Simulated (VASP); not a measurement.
Relaxed, unreconstructed slabs of LiI (rock salt). Method: PBE GGA, VASP's PBE PAW potentials (set 64) (plane waves; VASP 6.6.1).

Slab and bulk use different k-meshes, so the surface energy is good to a few per cent at best.

Task: Order the faces (110) [12 atoms], (100) [8 atoms] by surface energy, lowest first.

Result: (100) [8 atoms] (0.07 J/m²), (110) [12 atoms] (0.15 J/m²)

Runs of the series that failed, ran out of time, didn't relax or are held back are left out, and each face is given by its thickest slab.

The cell is a thin slab with vacuum, built from LiI (rock salt).
